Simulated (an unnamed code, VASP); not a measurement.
# Cross-check of GaSb between VASP and the unnamed code, part 2 of 2

Aim: how closely do two programs agree when they are given the same cell, functional and k mesh? The cell is generated by rule, not measured, and may not be a known phase. The cell is taken from a series of runs on this material, whose earlier steps may have relaxed, scaled, displaced or heated it; both programs get it as it stands.

VASP 6.6.1 and the unnamed code.

So far: Set-up; VASP: zone-centre phonons, LDA.

The structure was built from a prototype and need not be the compound's stable phase.

## (3) the unnamed code: zone-centre phonons, LDA

Level of this step: the unnamed code beside VASP: Kohn-Sham DFT, plane waves, LDA (unnamed code).

The unnamed code runs on its default PAW (the set named soft_2) files.

The same cell, functional (in two slightly different forms), mesh and smearing now go to the unnamed code, which takes its cutoff from its data sets.

Contents of input.yaml:

```yaml
crystal:
  lattice:
    - [0.0, 2.8225905419, 2.8225905419]
    - [2.8225905419, 0.0, 2.8225905419]
    - [2.8225905419, 2.8225905419, 0.0]
  atoms:
    - { symbol: Ga, position: [0.0, 0.0, 0.0] }
    - { symbol: Sb, position: [0.5, 0.5, 0.5] }
kpoints:
  mp_grid: { grid: [12, 12, 12] }
hamiltonian:
  xc: lda
scf:
  occupations: { method: methfessel_paxton, width: 0.15 }
output:
  eigenvalues: true
phonons:
  method: dfpt
  qmesh: [4, 4, 4]
  temperatures: { t_max: 1000, t_step: 50 }
  qpath:
    path:
      - [[0.0, 0.0, 0.0], [0.5, 0.0, 0.5], [0.625, 0.25, 0.625]]
      - [[0.375, 0.375, 0.75], [0.0, 0.0, 0.0], [0.5, 0.5, 0.5], [0.5, 0.25, 0.75], [0.5, 0.0, 0.5]]
    npoints: 10
```

Command:

```console
$ dft run input.yaml --threads 4 --pin off --max-ram 7168MiB --backend cpu --events-out ev --progress --plain --runs-dir out
```

Numbers of over 12 decimals in the logs are rounded to 6 here.

Output:

```text
Engine: dft, x86_64-unknown-linux-gnu
Pseudopotentials: kind: paw
Pseudopotential: Ga, paw, valence charge 13, recommended cutoff 420 eV (normal), Ga.paw
Pseudopotential: Sb, paw, valence charge 15, recommended cutoff 420 eV (normal), Sb.paw
Functional definition: SPW92
  exchange = slater_x
  correlation = pw_c
Crystal: 2 atoms, lattice volume = 44.975 Å³
Basis set: ecut = 420 eV, 893 PW (Γ), exchange–correlation on 54×54×54 points (8 copies of the dense FFT grid, shifted against one another)
Bands: 18, of which v1, the nominal top of the filled ones, is band 14 counted from 1 (13 counted from 0)
Symmetry: 48 space group operations
k-points: 72 of 1728
Non-local potential: Ga, projectors of the file, l = 0: 2, l = 1: 2, l = 2: 3, l = 3: 1
Non-local potential: Sb, projectors of the file, l = 0: 2, l = 1: 2, l = 2: 2, l = 3: 2
PAW form: soft (Blöchl's): semilocal exchange-correlation on the pseudo side does not see the compensation charge
PAW frozen core: Ga, regenerated for the run's functional, and the local potential with it (the file was generated under x = pbe(κ = 0.804, μ = 0.219515), c = pbe(β = 0.066725))
PAW frozen core: Sb, regenerated for the run's functional, and the local potential with it (the file was generated under x = pbe(κ = 0.804, μ = 0.219515), c = pbe(β = 0.066725))
PAW one-centre angular grid: Ga, 590 points (default); XC on 64 Gauss nodes
PAW one-centre angular grid: Sb, 590 points (default); XC on 64 Gauss nodes
Initial density: superposition of atomic densities (neutral atoms: chi_scale 0, normalization atom), corrected by the library's trained network
Initial wavefunctions: pseudopotential atomic-orbital guess
Functional: x = slater, c = lda
SCF iter   1: F=—  HF=-10042.746290 eV  |F-HF|=—  |Δ(HF+E_count)|=         —  Δρ=6.81e-3  dr2=7.24e-3  ethr=1.77e-3  ⟨swp⟩=5.2  Hψ=6173  notcnv=0
preconditioner: auto → Kerker (q_TF=auto, 2.521 Å⁻¹)  [metal: Δε(μ)=0.012 eV  Ē_g=21.420 eV  σ=0.150 eV  W_gap=0.07  n_scr=14 (ndim 8)  ℏωp=29.3 eV  f_vac=0.000  D(μ)=1.22/eV (n_scr^D=8)]
SCF iter   2: F=—  HF=-10042.742853 eV  |F-HF|=—  |Δ(HF+E_count)|=   3.44e-3  S|Δr|=    0.00e0  Δρ=3.53e-3  dr2=2.19e-3  ethr=2.58e-5  ⟨swp⟩=2.0  Hψ=2254  notcnv=0
SCF iter   3: F=—  HF=-10042.742380 eV  |F-HF|=—  |Δ(HF+E_count)|=   4.73e-4  S|Δr|=    0.00e0  Δρ=8.57e-4  dr2=1.26e-4  ethr=7.82e-6  ⟨swp⟩=2.0  Hψ=2242  notcnv=0
SCF iter   4: F=—  HF=-10042.742231 eV  |F-HF|=—  |Δ(HF+E_count)|=   1.49e-4  S|Δr|=    0.00e0  Δρ=2.37e-4  dr2=2.24e-5  ethr=4.49e-7  ⟨swp⟩=2.0  Hψ=1925  notcnv=0
SCF iter   5: F=—  HF=-10042.742225 eV  |F-HF|=—  |Δ(HF+E_count)|=   6.43e-6  S|Δr|=    0.00e0  Δρ=1.21e-4  dr2=3.09e-6  ethr=7.98e-8  ⟨swp⟩=2.0  Hψ=2296  notcnv=0
SCF iter   6: F=—  HF=-10042.742224 eV  |F-HF|=—  |Δ(HF+E_count)|=   1.93e-8  S|Δr|=    0.00e0  Δρ=2.22e-5  dr2=2.11e-7  ethr=1.10e-8  ⟨swp⟩=2.0  Hψ=2293  notcnv=0
SCF iter   7: F=—  HF=-10042.742224 eV  |F-HF|=—  |Δ(HF+E_count)|=   7.26e-8  S|Δr|=    0.00e0  Δρ=6.44e-6  dr2=1.88e-8  ethr=7.54e-10  ⟨swp⟩=2.0  Hψ=2232  notcnv=0
SCF iter   8: F=—  HF=-10042.742224 eV  |F-HF|=—  |Δ(HF+E_count)|=   8.98e-9  S|Δr|=    0.00e0  Δρ=9.10e-7  dr2=4.07e-10  ethr=6.70e-11  ⟨swp⟩=2.0  Hψ=2295  notcnv=0
SCF iter   9: F=—  HF=-10042.742224 eV  |F-HF|=—  |Δ(HF+E_count)|=  1.56e-10  S|Δr|=    0.00e0  Δρ=2.81e-7  dr2=3.18e-11  ethr=1.45e-12  ⟨swp⟩=2.0  Hψ=2234  notcnv=0
SCF iter  10: F=-10042.742224 eV  HF=-10042.742224 eV  |F-HF|=0.00e0  |Δ(HF+E_count)|=  1.46e-11  S|Δr|=    0.00e0  Δρ=3.34e-8  dr2=5.56e-13  ethr=1.00e-12  ⟨swp⟩=5.8  Hψ=5536  notcnv=0
SCF 1 converged in 10 iterations: F = -10042.742224 eV  dr2 = 5.56e-13
  greatest PAW one-centre occupation: 0.998 electrons in one spin orbital (limit 2), on the Sb atom at site 1 (counted from 0), in its partial waves of l = 2
Initial density: read from a saved state, or passed on in memory by an earlier SCF of this step, an earlier step, the calling program or the single point that the run made first
iter 1 solved again at ethr=2.44e-7 eV; its pass at ethr=3.10e-3 eV (dr2=6.84e-5 eV) is discarded
SCF iter   1: F=—  HF=-10042.742222 eV  |F-HF|=—  |Δ(HF+E_count)|=         —  Δρ=7.42e-7  dr2=3.16e-10  ethr=2.44e-7  ⟨swp⟩=2.4  Hψ=9115  notcnv=0
eigensolver tolerance schedule: the retry pair's looser diagonalisation over-reported the residual by 216230.73 of it (diagonalisation noise at an unbounded share of the residual, at the tolerance the schedule requests for it); recorded, not acted on — ethr = c·dr2/N_el stays at c = 1.0e-1
preconditioner: auto → Kerker (q_TF=auto, 2.521 Å⁻¹)  [metal: Δε(μ)=0.013 eV  Ē_g=21.473 eV  σ=0.150 eV  W_gap=0.07  n_scr=14 (ndim 8)  ℏωp=29.3 eV  f_vac=0.000  D(μ)=1.19/eV (n_scr^D=8)]
SCF iter   2: F=—  HF=-10042.742224 eV  |F-HF|=—  |Δ(HF+E_count)|=   2.83e-6  S|Δr|=    0.00e0  Δρ=4.08e-7  dr2=7.34e-11  ethr=1.13e-12  ⟨swp⟩=4.0  Hψ=3833  notcnv=0
SCF iter   3: F=—  HF=-10042.742224 eV  |F-HF|=—  |Δ(HF+E_count)|=  3.64e-11  S|Δr|=    0.00e0  Δρ=2.20e-7  dr2=2.53e-11  ethr=1.00e-12  ⟨swp⟩=2.0  Hψ=1656  notcnv=0
SCF iter   4: F=—  HF=-10042.742224 eV  |F-HF|=—  |Δ(HF+E_count)|=  7.28e-12  S|Δr|=    0.00e0  Δρ=1.47e-7  dr2=1.20e-11  ethr=1.00e-12  ⟨swp⟩=2.5  Hψ=2926  notcnv=0
SCF iter   5: F=-10042.742224 eV  HF=-10042.742224 eV  |F-HF|=3.64e-12  |Δ(HF+E_count)|=  3.64e-12  S|Δr|=    0.00e0  Δρ=6.83e-8  dr2=2.80e-12  ethr=1.00e-12  ⟨swp⟩=2.1  Hψ=2592  notcnv=0
SCF 2 converged in 5 iterations: F = -10042.742224 eV  dr2 = 2.80e-12
phonons: the bands overlap, so this run is a metal and interpolates without the dipole-dipole term. If the crystal is really an insulator or semiconductor, its LO-TO splitting is missing
NSCF: frozen V_eff on 72 k-points
NSCF: frozen V_eff on 163 k-points
DFPT response loops at q = (0, 0, 0) (fractional): preconditioner auto → Kerker (q_TF=auto, 2.521 Å⁻¹) (partly filled bands, converged f_vac=0.000); β = 1.00, the filter's whole step (`scf.mixing.beta` (0.50) is not read by the response loops under this deck's `scf.mixing.preconditioner`; to damp them name `kerker` or `kerker_dos`, under which they read `scf.mixing.beta`, and type it under 1.00, their step now; both keys bind the ground state too); Broyden in place of MSR1
NSCF: frozen V_eff on 1872 k-points
DFPT response loops at q = (0, 0, 0.25) (fractional): mixed as the last ones told, above
NSCF: frozen V_eff on 952 k-points
DFPT response loops at q = (0, 0, -0.5) (fractional): mixed as the last ones told, above
NSCF: frozen V_eff on 1020 k-points
DFPT response loops at q = (0, 0.25, 0.25) (fractional): mixed as the last ones told, above
NSCF: frozen V_eff on 3456 k-points
DFPT response loops at q = (0, 0.25, -0.5) (fractional): mixed as the last ones told, above
NSCF: frozen V_eff on 1872 k-points
DFPT response loops at q = (0, 0.25, -0.25) (fractional): mixed as the last ones told, above
NSCF: frozen V_eff on 560 k-points
DFPT response loops at q = (0, -0.5, -0.5) (fractional): mixed as the last ones told, above
NSCF: frozen V_eff on 1020 k-points
DFPT response loops at q = (0.25, -0.5, -0.25) (fractional): mixed as the last ones told, above
SCF converged after 10 iterations
Stability not checked: this state was not tested for a lower state beside it, because cold or Methfessel-Paxton smearing, or corrected tetrahedra, fill the levels in a way that the test cannot read (fill_not_monotonic; see scf.lower_state_search)
Free energy (F): -10042.742224 eV
Harris-Foulkes:  -10042.742224 eV  (|F-HF|=0.00e0)
Internal energy: -10042.742324 eV  (E = F + TS)
E sigma→0 (E₀):  -10042.742249 eV
Entropy (-TS):   0.000100 eV (0.050 meV/atom)
Fermi energy:    10.525135 eV
--- Per-component energies (eV) ---
  E_band       = -183.162919
  E_kinetic    = 325.588628
  E_local      = -3304.749899  (includes V_loc(G=0)·N_el)
  E_nonlocal   = 791.610360
  E_hartree    = 1533.941822
  E_xc         = -207.862135
  E_vxc        = -157.356458  (∫ρ·V_xc dr)
  E_paw        = -6337.606850  (= ΣΔE_a)
  E_vpaw       = -906.139032  (= ΣTr[D̂ρ^β])
  E_aug_tail   = -0.000132  (compensation charges beyond the density's cutoff)
  E_ewald      = -2845.951421
  E_core_change = 2.287303  (= ΣΔE_core)
  E_smearing   = 0.000100  (= −TS)
  E_closure    = 0.000000  (closes the sum)
  Σ components = -10042.742224   (vs F -10042.742224, Δ=0.00e0)
--- Band table (eV; the first three rows and the last of 72) ---
  k-point 0: bands = [... 10 lower, -1.8845, 10.6481, 10.6481, 10.6481, 10.7237, 16.9073, 16.9073, 16.9073]
  k-point 1: bands = [... 10 lower, -1.7910, 9.1720, 10.6439, 10.6439, 11.9373, 16.3647, 16.3647, 16.5098]
  k-point 2: bands = [... 10 lower, -1.5119, 7.5721, 10.6467, 10.6467, 12.7097, 15.3645, 15.3645, 15.8240]
  k-point 71: bands = [... 10 lower, 1.7801, 4.4441, 6.1523, 6.1523, 12.8279, 13.9313, 17.4043, 17.4043]
--- Phonons (Γ-DFPT): 2 representative perturbations + reference (Σ response iterations 6) ---
  ASR residual: 2.909e-6 → 0.000e0 eV/Å²; symmetrization residual: 4.709e-5 eV/Å²
  ASR residual per site (eV/Å²): 5.79e-8 2.91e-6
  Γ frequencies (cm⁻¹): 0.00 0.00 0.00 121.17 121.17 121.17
--- Phonons (arbitrary-q DFPT): 8 irreducible q on the 4×4×4 mesh ---
  q = [0.0000, 0.0000, 0.0000] (star 1, of the zone-centre solve; hermiticity 3.93e-5, symmetrization 7.85e-12): -0.00 -0.00 0.00 121.17 121.17 121.17
  q = [0.0000, 0.0000, 0.2500] (star 8, 2 solved perturbations on 936 of 1728 k-point pairs; hermiticity 1.33e-5, symmetrization 3.49e-12): 41.84 41.84 82.67 100.04 100.04 115.90
  q = [0.0000, 0.0000, -0.5000] (star 4, 2 solved perturbations on 476 of 1728 k-point pairs; hermiticity 2.37e-13, symmetrization 4.25e-12): 78.83 78.83 108.86 113.59 113.59 138.35
  q = [0.0000, 0.2500, 0.2500] (star 6, 4 solved perturbations in 1608 linear systems a pass and spin channel, the states on 510 of 1728 k-point pairs; hermiticity 2.23e-5, symmetrization 1.00e-12): 18.02 18.02 82.82 125.04 131.53 131.53
  q = [0.0000, 0.2500, -0.5000] (star 24, 4 solved perturbations in 5328 linear systems a pass and spin channel, the states on 1728 of 1728 k-point pairs; hermiticity 1.31e-5, symmetrization 8.24e-13): 51.97 75.85 76.75 124.14 130.81 146.63
  q = [0.0000, 0.2500, -0.2500] (star 12, 4 solved perturbations in 2892 linear systems a pass and spin channel, the states on 936 of 1728 k-point pairs; hermiticity 2.75e-5, symmetrization 1.72e-12): 44.57 57.94 101.53 116.65 129.73 130.19
  q = [0.0000, -0.5000, -0.5000] (star 3, 4 solved perturbations in 886 linear systems a pass and spin channel, the states on 280 of 1728 k-point pairs; hermiticity 2.33e-5, symmetrization 3.30e-13): 14.15 14.15 51.73 140.52 140.52 148.52
  q = [0.2500, -0.5000, -0.2500] (star 6, 4 solved perturbations in 1544 linear systems a pass and spin channel, the states on 510 of 1728 k-point pairs; hermiticity 1.19e-5, symmetrization 1.01e-12): 47.37 47.37 95.95 126.53 138.32 138.32
  sum rule: each row above includes the acoustic sum rule's correction from the zone centre's row sums; it moved no ω² by more than (0.08 cm⁻¹)²
  mesh force constants: q→R imaginary residual 6.92e-18; ASR residual 2.909e-6 → 0.000e0 eV/Å²; symmetrization residual 8.882e-16 eV/Å²
  interpolated dispersion: 62 rows × 6 modes
  density of states and harmonic sums: on the 20×20×20 q-mesh, interpolated from the force constants of a 4×4×4 supercell (no non-analytic term)
  largest difference from the sums on the solved wave vectors: F 8.28e-3 eV, S 1.19e-5 and C_V 3.62e-6 eV/K
  zero-point energy: 0.035370 eV/cell   skipped modes (ω ≤ 0): 8, of them read as no rigid motion or as one in doubt: 5 (4.500e-3 modes/cell left out, lowest -10.93 cm⁻¹)   left out of the sums: 8.12e-4 of the cell's modes: C_V's classical limit lies that fraction below 3 k_B per atom; for a crystal, a wire or a layer, F and S can be off by more, and a phonons.interpolated_qmesh denser along its periods is the remedy for the sampling
```

Elapsed: 2.1 min, on 4 threads of AMD EPYC 9R45 (Zen 5), shared host; peak memory 3.4 GiB.

In the SCF lines HF is the Harris–Foulkes energy and dr2 the Hartree energy of the density residual, in eV; the loop may stop once dr2 is under the threshold and the program's other checks hold. Hψ counts applications of the Hamiltonian.

## (4) Side by side

Known differences besides the potentials themselves: VASP's run holds the zone centre alone; the data sets hold 28 valence electrons in the unnamed code (on its default PAW (the set named soft_2) files) and 18 in VASP; the cutoff is 420 eV in the unnamed code and 500 eV in VASP; VASP's log shows a relativistic correction to its local exchange, the unnamed code's none. Total energies have different zeros and are not compared.

The two programs side by side:

```csv
quantity,unnamed code,VASP,difference
optical mode 1 to 3 (cm⁻¹),121.2,122.7,-1.22 %
```

Modes are paired by rising frequency, not by their patterns, so a pair may set unlike modes beside each other; they are those without the splitting of longitudinal modes.

## (5) Results

| Quantity | Value |
| --- | --- |
| r.m.s. difference of the optical zone-centre modes, each program's sorted by frequency (zone-centre phonons, LDA) | 1.5 cm⁻¹ |
| difference in optical mode 1 to 3 (zone-centre phonons, LDA) | -1.2 % |

What this shows: The r.m.s. difference of the optical zone-centre modes, each program's sorted by frequency is 1.5 cm⁻¹ (zone-centre phonons, LDA). The data sets hold unlike numbers of valence electrons (28 in the unnamed code and 18 in VASP), so part of the differences may come from the potentials. Among the rows given in per cent, the largest difference of the zone-centre phonons, LDA pair is in optical mode 1 to 3, -1.2 %. Such differences can come from data sets, numerical settings and the points named under the comparisons, not from the functional's error against experiment.

[Lines on the potential files, build, host, timing and source positions are cut from VASP's logs without a mark.]

[Logs are printed without paths, hosts, clocks, repeated set-up lines and the standing remarks that a program may print on its own settings, such as how far it seeks lower states.]

[Hosts, paths, dates, database ids (printed as entryN), source tags and the programs' standing remarks are cut or masked in the printed files.]

[VASP runs that did not converge can be left out without a line of their own.]
